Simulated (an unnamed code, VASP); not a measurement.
**SnSeS: VASP beside the unnamed code**

```
Sn S Se
1.0
     3.66995    0.00000    0.00000
    -1.83498    3.17827    0.00000
     0.00000    0.00000   32.00000
Sn S Se
1 1 1
Direct
  0.00000 0.00000 0.50168
  0.33333 0.66667 0.55126
  0.33333 0.66667 0.44707
```

The cell was built by a generator and needn't be a form met in nature.

Alike in both runs: functional PBE; dispersion D3(BJ); k mesh 9 × 9 × 1; occupations gaussian, width 0.1 eV; no spin polarisation.

The unnamed code relaxed the structure, and its values are those at the end. VASP's run is a single point on that final structure, the one shown.

|  | VASP | unnamed code |
| --- | --- | --- |
| version | VASP 6.6.1 | unnamed code |
| potentials or method | VASP PAW PBE potentials, release 64 (Sn_d, S, Se) | scalar-relativistic, plane waves, PAW |
| plane-wave cutoff (eV) | 520 | 420 |
| valence electrons in the cell | 26 | 36 |

The unnamed code gave:

```
gap on the k mesh at the Fermi level (eV) : 0.24
least direct gap on the mesh (eV)         : 0.61
rms of the force components (eV/Å)        : 0.002
```

Q: Which values does VASP return?

A: gap on the k mesh at the Fermi level (eV): 0.23; least direct gap on the mesh (eV): 0.61; rms of the force components (eV/Å): 0.009.

The two sets of potentials don't hold the same shells in valence.

Caveats: spin-orbit coupling is left out, which moves the levels of the heavy elements.
